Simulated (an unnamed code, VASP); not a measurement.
# H17C8S3NO5F6: VASP beside the unnamed code, part 3 of 3

One calculation is typed for both programs; each brings its own data sets. How far apart do they land? The cell is taken from a series of runs on this material, whose earlier steps may have relaxed, scaled, displaced or heated it; both programs get it as it stands.

VASP 6.6.1 and the unnamed code.

So far. Step 8 (VASP: single point, PBE with D4, pair 3): The run ends at a pressure of 1.54 GPa, with forces up to 4.1 eV/Å.

### 9. The unnamed code: single point, PBE with D4, pair 3

Level of this step: the unnamed code beside VASP: Kohn-Sham DFT, plane waves, PBE with D4 (unnamed code).

The same cell, functional and mesh now go to the unnamed code, which takes its cutoff from its data sets.

The cell is taken from a series of runs on this material, whose earlier steps may have relaxed, scaled, displaced or heated it; both programs get it as it stands.

The input, input.yaml:

```yaml
crystal:
  lattice:
    - [11.06223, 0.0, 0.0]
    - [0.0, 11.06223, 0.0]
    - [0.0, 0.0, 11.06223]
  atoms:
    - { symbol: C, position: [0.86684, 0.78168, 0.58054] }
    - { symbol: C, position: [0.94186, 0.72128, 0.48954] }
    - { symbol: S, position: [0.83773, 0.65918, 0.3784] }
    - { symbol: C, position: [0.87791, 0.77498, 0.26311] }
    - { symbol: C, position: [0.80976, 0.89357, 0.2794] }
    - { symbol: C, position: [0.93078, 0.54378, 0.31154] }
    - { symbol: C, position: [0.92609, 0.42811, 0.38093] }
    - { symbol: H, position: [0.9264, 0.81633, 0.65357] }
    - { symbol: H, position: [0.80719, 0.85342, 0.54418] }
    - { symbol: H, position: [0.80858, 0.71196, 0.62145] }
    - { symbol: H, position: [0.00205, 0.78371, 0.443] }
    - { symbol: H, position: [0.9986, 0.65229, 0.53204] }
    - { symbol: H, position: [0.97706, 0.7782, 0.25439] }
    - { symbol: H, position: [0.84789, 0.73864, 0.17936] }
    - { symbol: H, position: [0.70572, 0.8903, 0.27113] }
    - { symbol: H, position: [0.84288, 0.95452, 0.21474] }
    - { symbol: H, position: [0.83302, 0.94608, 0.36011] }
    - { symbol: H, position: [0.90291, 0.52593, 0.21918] }
    - { symbol: H, position: [0.02102, 0.58124, 0.31146] }
    - { symbol: H, position: [0.83573, 0.39231, 0.37694] }
    - { symbol: H, position: [0.96326, 0.43012, 0.47163] }
    - { symbol: H, position: [0.97571, 0.35994, 0.33539] }
    - { symbol: C, position: [0.28303, 0.82577, 0.16772] }
    - { symbol: C, position: [0.35342, 0.80557, 0.04827] }
    - { symbol: S, position: [0.51751, 0.80947, 0.08619] }
    - { symbol: C, position: [0.55627, 0.94937, 0.01124] }
    - { symbol: C, position: [0.48819, 0.04366, 0.08278] }
    - { symbol: C, position: [0.54666, 0.70629, 0.96472] }
    - { symbol: C, position: [0.68459, 0.68942, 0.9464] }
    - { symbol: H, position: [0.2968, 0.76053, 0.2388] }
    - { symbol: H, position: [0.18773, 0.81812, 0.14671] }
    - { symbol: H, position: [0.30405, 0.91672, 0.20788] }
    - { symbol: H, position: [0.32414, 0.86472, 0.982] }
    - { symbol: H, position: [0.33647, 0.71734, 0.00709] }
    - { symbol: H, position: [0.53014, 0.94226, 0.91498] }
    - { symbol: H, position: [0.6495, 0.95797, 0.01363] }
    - { symbol: H, position: [0.38968, 0.03773, 0.0641] }
    - { symbol: H, position: [0.49986, 0.03649, 0.17909] }
    - { symbol: H, position: [0.53334, 0.12836, 0.05418] }
    - { symbol: H, position: [0.51441, 0.61647, 0.97719] }
    - { symbol: H, position: [0.49855, 0.73516, 0.8811] }
    - { symbol: H, position: [0.71628, 0.63855, 0.0229] }
    - { symbol: H, position: [0.7356, 0.7717, 0.93563] }
    - { symbol: H, position: [0.69753, 0.63362, 0.86159] }
    - { symbol: C, position: [0.2508, 0.67074, 0.49434] }
    - { symbol: C, position: [0.38226, 0.66539, 0.54941] }
    - { symbol: S, position: [0.45539, 0.53073, 0.48871] }
    - { symbol: C, position: [0.60458, 0.55055, 0.56521] }
    - { symbol: C, position: [0.60998, 0.48791, 0.68432] }
    - { symbol: C, position: [0.50207, 0.60385, 0.34911] }
    - { symbol: C, position: [0.5649, 0.51021, 0.27268] }
[... 13 lines left out ...]
    - { symbol: H, position: [0.50979, 0.42619, 0.25852] }
    - { symbol: H, position: [0.6471, 0.47225, 0.31636] }
    - { symbol: "N", position: [0.06039, 0.42766, 0.9151] }
    - { symbol: S, position: [0.17179, 0.43742, 0.00194] }
    - { symbol: O, position: [0.16274, 0.36155, 0.11077] }
    - { symbol: O, position: [0.20426, 0.56034, 0.03458] }
    - { symbol: C, position: [0.29063, 0.35942, 0.91325] }
    - { symbol: F, position: [0.32956, 0.26626, 0.98169] }
    - { symbol: F, position: [0.3913, 0.42975, 0.88926] }
    - { symbol: F, position: [0.25252, 0.31322, 0.80625] }
    - { symbol: S, position: [0.07743, 0.51932, 0.80727] }
    - { symbol: O, position: [0.1986, 0.55478, 0.77252] }
    - { symbol: O, position: [0.99095, 0.50999, 0.7094] }
    - { symbol: C, position: [0.02339, 0.65485, 0.86992] }
    - { symbol: F, position: [0.99859, 0.64152, 0.98785] }
    - { symbol: F, position: [0.11219, 0.74866, 0.86732] }
    - { symbol: F, position: [0.91465, 0.68973, 0.81613] }
    - { symbol: "N", position: [0.72907, 0.18618, 0.89665] }
    - { symbol: S, position: [0.73078, 0.3152, 0.96602] }
    - { symbol: O, position: [0.60972, 0.35881, 0.99544] }
    - { symbol: O, position: [0.79697, 0.41486, 0.91041] }
    - { symbol: C, position: [0.80691, 0.28264, 0.10339] }
    - { symbol: F, position: [0.78817, 0.36827, 0.19305] }
    - { symbol: F, position: [0.92844, 0.28849, 0.09109] }
    - { symbol: F, position: [0.78397, 0.17064, 0.14938] }
    - { symbol: S, position: [0.85973, 0.14805, 0.85181] }
    - { symbol: O, position: [0.96436, 0.19049, 0.91586] }
    - { symbol: O, position: [0.86682, 0.02036, 0.82513] }
    - { symbol: C, position: [0.87568, 0.22734, 0.7045] }
    - { symbol: F, position: [0.98574, 0.27184, 0.6935] }
    - { symbol: F, position: [0.85712, 0.14129, 0.61858] }
    - { symbol: F, position: [0.78914, 0.31578, 0.68592] }
    - { symbol: "N", position: [0.39649, 0.16637, 0.58624] }
    - { symbol: S, position: [0.4161, 0.08091, 0.6962] }
    - { symbol: O, position: [0.46085, 0.14276, 0.80268] }
    - { symbol: O, position: [0.4739, 0.96546, 0.67271] }
    - { symbol: C, position: [0.26665, 0.04223, 0.73247] }
    - { symbol: F, position: [0.24317, 0.92364, 0.72139] }
    - { symbol: F, position: [0.17931, 0.09366, 0.66046] }
    - { symbol: F, position: [0.24735, 0.06665, 0.84966] }
    - { symbol: S, position: [0.39889, 0.09886, 0.4596] }
    - { symbol: O, position: [0.32491, 0.98878, 0.45881] }
    - { symbol: O, position: [0.38888, 0.17906, 0.35086] }
    - { symbol: C, position: [0.56198, 0.04768, 0.44578] }
    - { symbol: F, position: [0.63109, 0.08924, 0.53685] }
    - { symbol: F, position: [0.57427, 0.92447, 0.43969] }
    - { symbol: F, position: [0.60846, 0.09897, 0.34364] }
    - { symbol: O, position: [0.09434, 0.00528, 0.37324] }
    - { symbol: H, position: [0.11793, 0.06651, 0.31106] }
    - { symbol: H, position: [0.16647, 0.98387, 0.42333] }
    - { symbol: O, position: [0.19073, 0.16688, 0.21709] }
    - { symbol: H, position: [0.16498, 0.24232, 0.17445] }
    - { symbol: H, position: [0.26659, 0.18294, 0.26356] }
    - { symbol: O, position: [0.06443, 0.99971, 0.06975] }
    - { symbol: H, position: [0.10681, 0.06033, 0.12172] }
    - { symbol: H, position: [0.02906, 0.04129, 0.9977] }
kpoints:
  mp_grid: { grid: [1, 1, 1] }
hamiltonian:
  xc: pbe
  dispersion: d4
scf:
  occupations: { method: fixed }
output:
  forces: true
  stress: true
  populations: true
  dos:
    method: { smearing: { sigma: 0.1 } }
    de: 0.1
    projected: { site_lists: { C: [C], F: [F], H: [H], "N": ["N"], O: [O] } }
  eigenvalues: true
  write_density: true
  write_potential: true
  volumetric_format: npy
```

Started as:

```
> dft run input.yaml --threads 8 --pin off --max-ram 15872MiB --backend cpu --events-out ev --progress --plain --runs-dir out
```

Numbers of over 12 decimals in the logs are rounded to 6 here.

Log:

```text
[...]
Crystal: 120 atoms, lattice volume = 1353.718 Å³
Basis set: ecut = 420 eV, 26529 PW (Γ), exchange–correlation on 150×150×150 points (8 copies of the dense FFT grid, shifted against one another)
Bands: 336, of which v1, the nominal top of the filled ones, is band 216 counted from 1 (215 counted from 0)
Symmetry: 1 space group operations
[...]
k-points: 1
[...]
P = ⅓ Tr σ = 1.7163 GPa (17.163 kbar)
--- Band table (eV) ---
  k-point 0: bands = [... 212 lower, -0.0973, -0.0368, 0.4954, 0.6589, 3.4085, 3.6920, 3.8454, 3.8851, ... 116 higher]
--- Löwdin populations: 120 sites ---
  site symbol       q [e]
     0      C      4.4316
     1      C      4.3337
     2      S      5.2570
     3      C      4.3224
     4      C      4.4702
     5      C      4.3516
     6      C      4.4844
     7      H      0.7608
[...]
116      H      0.6186
   117      O      6.7494
   118      H      0.6213
   119      H      0.6127
  spilling = 0.015150 (of n_electrons = 432.000000)
```

Run time: 12 s. Hardware: 8 threads of Arm Neoverse V1, shared host; peak memory 1.7 GiB.

### 10. Comparison

The two programs side by side:

```
              quantity  unnamed  VASP  difference
        pressure (GPa)    1.72   1.54       +0.18
gap on the k mesh (eV)   2.750  2.755      -0.005
```

Forces on 8 of the 120 atoms, those with the largest forces and the largest differences (eV/Å; atoms numbered as in POSCAR):

```
atom        unnamed x, y, z           VASP x, y, z
  C8  -0.254, -1.658, 3.466  -0.210, -1.651, 3.467
 C19  2.445, -1.059, -0.801  2.180, -0.798, -0.627
 C20   -0.640, 3.464, 1.960   -0.453, 3.189, 1.677
 C21   2.926, -0.499, 2.689   2.612, -0.395, 2.321
 C23  -3.827, -0.963, 0.516  -3.395, -0.782, 0.343
 S30  -2.174, 2.323, -2.322  -2.256, 2.464, -2.377
 S32   2.354, -0.474, 2.272   2.484, -0.468, 2.278
F112  -0.018, 0.067, -0.349   0.413, 0.238, -0.381
```

The forces differ by 117 meV/Å r.m.s., which is 13.3 % of the r.m.s. force of 0.880 eV/Å (both taken over all components). A gap on the mesh is an upper bound, since the band edges may lie between its points.

### 11. What came out

| Item | Value |
| --- | --- |
| r.m.s. force difference (single point, PBE with D4, pair 1) | 14 % of the r.m.s. force |
| r.m.s. force difference (single point, PBE with D4, pair 2) | 13 % of the r.m.s. force |
| difference in gap on the k mesh (single point, PBE with D4, pair 2) | -0.048 eV |
| r.m.s. force difference (single point, PBE with D4, pair 3) | 13 % of the r.m.s. force |

What this shows: The r.m.s. force difference is 14 % of the r.m.s. force (single point, PBE with D4, pair 1), beyond the 3 % picked in this series as the mark of a large difference. What causes the difference of the single point, PBE with D4, pair 1 pair stays open here. What causes the difference of the single point, PBE with D4, pair 2 pair stays open here. What causes the difference of the single point, PBE with D4, pair 3 pair stays open here. 1 further pair of this series is not shown here. How closely two codes agree says nothing of how well the functional describes the real material.

[Lines on the potential files, build, host, timing and source positions are cut from VASP's logs without a mark.]

[Logs are printed without paths, hosts, clocks, repeated set-up lines and the standing remarks that a program may print on its own settings, such as how far it seeks lower states.]

[Hosts, paths, dates, database ids (printed as entryN), source tags and the programs' standing remarks are cut or masked in the printed files.]

[VASP runs that did not converge can be left out without a line of their own.]
